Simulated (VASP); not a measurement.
These are TPSS meta-GGA, VASP's PBE PAW potentials (set 64) (plane waves; VASP) values and carry that method's errors.

A VASP calculation is set up with these files.

File KPOINTS:
```
Automatic
0
gamma
8 8 8
0 0 0
```

POSCAR:
```
Cu3Au
1
    3.7758215840     0.0000000000     0.0000000000
    0.0000000000     3.7758215840     0.0000000000
    0.0000000000     0.0000000000     3.7758215840
Cu Au
3 1
Direct
  0.0000000000   0.5000000000   0.5000000000
  0.5000000000   0.0000000000   0.5000000000
  0.5000000000   0.5000000000   0.0000000000
  0.0000000000   0.0000000000   0.0000000000
```

### INCAR
```
SYSTEM = Cu3Au
PREC = Accurate; ENCUT = 520; LREAL = .FALSE.
LASPH = .TRUE.
EDIFF = 1E-7; NELM = 100; ALGO = Normal
LMAXMIX = 6; LMIXTAU = .TRUE.
ISMEAR = 1; SIGMA = 0.1
METAGGA = TPSS
ISIF = 2
LWAVE = .FALSE.; LCHARG = .FALSE.
```

POTCAR, in this order: Cu Au (PBE.64 set). Program: vasp_std.

Unless said otherwise, spin-orbit coupling is left out, though it shifts the bands of the heavy elements here.

Task: What does the run give for the energy per atom (σ→0), pressure, band gap (on the k-mesh)?

Result: 
```yaml
energy per atom (σ→0): -9.643 eV/atom
band gap (on the k-mesh): none (metal, semimetal or under 0.01 eV)
pressure: -4.36 GPa
```

**OSZICAR**
```
...
DAV:  13    -0.385737168491E+02   -0.99541E-03   -0.22290E-03  2764   0.717E-01    0.422E-02
DAV:  14    -0.385735304694E+02    0.18638E-03   -0.94596E-04  2364   0.568E-01    0.704E-02
DAV:  15    -0.385737831478E+02   -0.25268E-03   -0.48851E-04  2228   0.462E-01    0.110E-02
DAV:  16    -0.385737804650E+02    0.26828E-05   -0.38559E-05  2488   0.116E-01    0.503E-03
DAV:  17    -0.385737812744E+02   -0.80933E-06   -0.29093E-06  2486   0.381E-02    0.243E-03
DAV:  18    -0.385737809723E+02    0.30210E-06   -0.33916E-07  1430   0.144E-02    0.117E-03
DAV:  19    -0.385737810501E+02   -0.77825E-07   -0.11505E-07   998   0.709E-03
   1 F= -.38573781E+02 E0= -.38573517E+02  d E =-.791822E-03
```

The compound is Cu3Au in the L1_2 structure. This cell is one point of a volume scan, at 1.03 of the reference volume.
